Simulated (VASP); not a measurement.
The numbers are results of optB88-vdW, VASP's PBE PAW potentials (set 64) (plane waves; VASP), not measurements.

The input files of a VASP run:

**KPOINTS**
```
kpoints
0
Gamma
  16 16 16
```

INCAR:
```
SYSTEM = Pt
PREC = Accurate
ENCUT = 520
EDIFF = 1E-7
NELM = 100
ALGO = Normal
LREAL = .FALSE.
LASPH = .TRUE.
ISMEAR = 1
SIGMA = 0.1
GGA = BO
PARAM1 = 0.1833333333
PARAM2 = 0.22
LUSE_VDW = .TRUE.
AGGAC = 0.0
LMAXMIX = 6
LWAVE = .FALSE.
LCHARG = .FALSE.
ISIF = 2
```

### POSCAR
```
Pt
1.9486230
  0.0000000000   1.0000001281   1.0000001281
  1.0000001281   0.0000000000   1.0000001281
  1.0000001281   1.0000001281   0.0000000000
Pt
1
Cartesian
  0.0000000000   0.0000000000   0.0000000000
```

POTCAR, in this order: Pt (PBE.64 set). Program: vasp_std.

Unless said otherwise, spin-orbit coupling is left out, though it shifts the bands of the heavy elements here.

### Question
What does the run give for the energy per atom (σ→0), pressure, band gap (on the k-mesh)?

### Answer

- energy per atom (σ→0): -333.2 kJ/mol of atoms
- band gap (on the k-mesh): none (metal, semimetal or under 0.01 eV)
- pressure: 18.18 GPa

OSZICAR:
```
...
DAV:   5    -0.379270752266E+01   -0.99281E-05   -0.99284E-05  3056   0.850E-02    0.133E+01
DAV:   6    -0.349734999022E+01    0.29536E+00   -0.72666E-01  2676   0.785E+00    0.711E+00
DAV:   7    -0.345760096660E+01    0.39749E-01   -0.14597E-01  2763   0.341E+00    0.244E+00
DAV:   8    -0.345393217262E+01    0.36688E-02   -0.66346E-03  2822   0.827E-01    0.430E-01
DAV:   9    -0.345381304457E+01    0.11913E-03   -0.10203E-04  2812   0.107E-01    0.134E-02
DAV:  10    -0.345381862559E+01   -0.55810E-05   -0.36987E-06  2991   0.213E-02    0.322E-03
DAV:  11    -0.345381858460E+01    0.40987E-07   -0.29230E-08  2374   0.190E-03
   1 F= -.34538186E+01 E0= -.34535570E+01  d E =-.784724E-03
```

The compound is Pt in the fcc structure. This cell is one point of a volume scan, at 0.94 of the reference volume.
